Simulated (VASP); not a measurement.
The cell holds one TiC (rock salt) (100) slab, with vacuum along c, ions free to move until forces fall under 0.03 eV/Å, no reconstruction beyond this cell, dipole correction on.

Input:

```yaml
crystal:
  lattice:
    - [3.06476, 0.00000, 0.00000]
    - [0.00000, 3.06476, 0.00000]
    - [0.00000, 0.00000, 28.01731]
  atoms:
    - { symbol: Ti, position: [0.00000, 0.50000, 0.30913] }
    - { symbol: Ti, position: [0.50000, 0.00000, 0.38458] }
    - { symbol: Ti, position: [0.00000, 0.50000, 0.46138] }
    - { symbol: Ti, position: [0.50000, 0.00000, 0.53862] }
    - { symbol: Ti, position: [0.00000, 0.50000, 0.61542] }
    - { symbol: Ti, position: [0.50000, 0.00000, 0.69087] }
    - { symbol: C, position: [0.00000, 0.50000, 0.38338] }
    - { symbol: C, position: [0.50000, 0.00000, 0.30479] }
    - { symbol: C, position: [0.00000, 0.50000, 0.53916] }
    - { symbol: C, position: [0.50000, 0.00000, 0.46084] }
    - { symbol: C, position: [0.00000, 0.50000, 0.69521] }
    - { symbol: C, position: [0.50000, 0.00000, 0.61662] }
```

The numbers are results of PBE GGA, VASP's PBE PAW potentials (set 64) (plane waves; VASP), not measurements. Numerical set-up: 450 eV cut-off, 9×9×1 Γ-centred mesh, first-order Methfessel-Paxton smearing of 0.10 eV, potentials Ti_sv C.

Slab and bulk use different k-meshes, so the surface energy is good to a few per cent at best.

* **surface energy**: 1.62 J/m^2
* **work function**: 4.45 eV
* **band gap (on the k-mesh)**: none (metal, semimetal or under 0.01 eV)

The cell is a thin slab with vacuum, built from TiC (rock salt): (100) face.
